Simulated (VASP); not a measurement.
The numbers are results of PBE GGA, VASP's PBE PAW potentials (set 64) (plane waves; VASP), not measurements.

The input files of a VASP run:

File POSCAR:
```
Si2W
1
   -1.5848620000     1.5848620000     3.8464160000
    1.5848620000    -1.5848620000     3.8464160000
    1.5848620000     1.5848620000    -3.8464160000
Si W
2 1
Direct
  0.3349900000   0.3349900000   0.0000000000
  0.6650100000   0.6650100000   0.0000000000
  0.0000000000   0.0000000000   0.0000000000
```

### KPOINTS
```
Automatic
0
G
10 10 10
0 0 0
```

INCAR:
```
! general
SYSTEM   =  Si2W
PREC     =  Accurate
ENCUT    =  300
LREAL    =  F
LASPH    =  T

! electronic loop
EDIFF    =  1E-03
NELM     =  100
ALGO     =  Normal
LMAXMIX  =  6

! smearing
ISMEAR   =  -1
SIGMA    =  0.1

! functional
GGA      =  PE

! ions
ISIF     =  2

! output
LWAVE    =  F
LCHARG   =  F
```

POTCAR, in this order: Si W_sv (PBE.64 set). Program: vasp_std.

At this cut-off the stress carries a Pulay error, which pulls relaxed volumes low. Unless said otherwise, spin-orbit coupling is left out, though it shifts the bands of the heavy elements here.

Problem. Estimate the energy per atom (σ→0), pressure, largest force, band gap (on the k-mesh).

Solution. 
| Property | Value |
|---|---|
| energy per atom (σ→0) | -8.227 eV/atom |
| band gap (on the k-mesh) | none (metal, semimetal or under 0.01 eV) |
| pressure | 15.10 GPa |
| largest force | 0.245 eV/Å |

**OSZICAR**
```
...
DAV:   3    -0.254873351451E+02   -0.27756E+01   -0.27467E+01  4005   0.414E+01
DAV:   4    -0.255046209805E+02   -0.17286E-01   -0.17241E-01  3585   0.376E+00
DAV:   5    -0.255047894869E+02   -0.16851E-03   -0.16850E-03  3648   0.359E-01    0.278E+01
DAV:   6    -0.247863789535E+02    0.71841E+00   -0.39183E+00  3655   0.152E+01    0.102E+01
DAV:   7    -0.247057385756E+02    0.80640E-01   -0.21788E-01  3368   0.288E+00    0.477E+00
DAV:   8    -0.246861745037E+02    0.19564E-01   -0.34841E-02  3893   0.165E+00    0.309E-01
DAV:   9    -0.246857843700E+02    0.39013E-03   -0.10044E-03  2314   0.257E-01
   1 F= -.24685784E+02 E0= -.24680357E+02  d E =-.108555E-01
```

The structure comes from a computed database's Si2W entry; how it stands against other phases isn't given here. The cell was scaled from that entry's and not relaxed; it is compressed, hence the large positive pressure. The run is one of a series of settings (EDIFF = 1E-03 against the base run), some of them coarse on purpose.
